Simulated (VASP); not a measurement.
Input:

```
CELL_PARAMETERS angstrom
      1.54107    -2.66921     0.00000
      1.54107     2.66921     0.00000
      0.00000     0.00000     3.50313
ATOMIC_POSITIONS crystal
  Mg 0.00000 0.00000 0.00000
  B  0.33333 0.66667 0.50000
  B  0.66667 0.33333 0.50000
```

The numbers are results of PBE GGA, VASP's PBE PAW potentials (set 64) (plane waves; VASP 6.6.1), not measurements. Run with 600 eV cut-off, 18×18×12 Γ-centred mesh, first-order Methfessel-Paxton smearing of 0.10 eV, potentials Mg B.

Each row applies one change to this cell, which was relaxed at other settings and keeps the small stress of the first row; at a fixed cut-off the stress holds a Pulay part, so it need not integrate to ΔE exactly. Stress is in GPa, positive when the cell is compressed.

```json
[
 {"change": "none", "ΔE (meV/atom)": "0.0", "σxx": "-1.06", "σyy": "-1.06", "σzz": "1.00", "largest shear component, with its sign (GPa)": "0.00", "largest force (eV/Å)": "0.000"},
 {"change": "isotropic strain of +0.5 %", "ΔE (meV/atom)": "1.3", "σxx": "-3.58", "σyy": "-3.58", "σzz": "-0.63", "largest shear component, with its sign (GPa)": "0.00", "largest force (eV/Å)": "0.000"},
 {"change": "isotropic strain of -0.5 %", "ΔE (meV/atom)": "0.8", "σxx": "1.61", "σyy": "1.61", "σzz": "2.73", "largest shear component, with its sign (GPa)": "0.00", "largest force (eV/Å)": "0.000"},
 {"change": "isotropic strain of +1.0 %", "ΔE (meV/atom)": "4.6", "σxx": "-5.96", "σyy": "-5.96", "σzz": "-2.16", "largest shear component, with its sign (GPa)": "0.00", "largest force (eV/Å)": "0.000"},
 {"change": "isotropic strain of -1.0 %", "ΔE (meV/atom)": "3.7", "σxx": "4.45", "σyy": "4.45", "σzz": "4.58", "largest shear component, with its sign (GPa)": "0.00", "largest force (eV/Å)": "0.000"},
 {"change": "isotropic strain of +1.5 %", "ΔE (meV/atom)": "9.8", "σxx": "-8.19", "σyy": "-8.19", "σzz": "-3.59", "largest shear component, with its sign (GPa)": "0.00", "largest force (eV/Å)": "0.000"},
 {"change": "isotropic strain of -1.5 %", "ΔE (meV/atom)": "___", "σxx": "___", "σyy": "___", "σzz": "___", "largest shear component, with its sign (GPa)": "___", "largest force (eV/Å)": "___"},
 {"change": "isotropic strain of +2.0 %", "ΔE (meV/atom)": "___", "σxx": "___", "σyy": "___", "σzz": "___", "largest shear component, with its sign (GPa)": "___", "largest force (eV/Å)": "___"},
 {"change": "isotropic strain of -2.0 %", "ΔE (meV/atom)": "16.3", "σxx": "10.63", "σyy": "10.63", "σzz": "8.64", "largest shear component, with its sign (GPa)": "0.00", "largest force (eV/Å)": "0.000"},
 {"change": "isotropic strain of +2.5 %", "ΔE (meV/atom)": "25.6", "σxx": "-12.27", "σyy": "-12.27", "σzz": "-6.19", "largest shear component, with its sign (GPa)": "0.00", "largest force (eV/Å)": "0.000"},
 {"change": "isotropic strain of -2.5 %", "ΔE (meV/atom)": "26.2", "σxx": "13.99", "σyy": "13.99", "σzz": "10.87", "largest shear component, with its sign (GPa)": "0.00", "largest force (eV/Å)": "0.000"},
 {"change": "isotropic strain of +3.0 %", "ΔE (meV/atom)": "36.0", "σxx": "-14.13", "σyy": "-14.13", "σzz": "-7.36", "largest shear component, with its sign (GPa)": "0.00", "largest force (eV/Å)": "0.000"},
 {"change": "isotropic strain of -3.0 %", "ΔE (meV/atom)": "38.6", "σxx": "17.55", "σyy": "17.55", "σzz": "13.24", "largest shear component, with its sign (GPa)": "0.00", "largest force (eV/Å)": "0.000"}
]
```

**Question.** Complete the blanks.

**Answer.** 
- isotropic strain of -1.5 %, ΔE (meV/atom): 8.8
- isotropic strain of -1.5 %, σxx: 7.45
- isotropic strain of -1.5 %, σyy: 7.45
- isotropic strain of -1.5 %, σzz: 6.55
- isotropic strain of -1.5 %, largest shear component, with its sign (GPa): 0.00
- isotropic strain of -1.5 %, largest force (eV/Å): 0.000
- isotropic strain of +2.0 %, ΔE (meV/atom): 16.8
- isotropic strain of +2.0 %, σxx: -10.30
- isotropic strain of +2.0 %, σyy: -10.30
- isotropic strain of +2.0 %, σzz: -4.93
- isotropic strain of +2.0 %, largest shear component, with its sign (GPa): 0.00
- isotropic strain of +2.0 %, largest force (eV/Å): 0.000

Failed runs are left out, and for metals the shear rows, which the mesh's noise covers.

The compound is MgB2 in the AlB2 type structure.
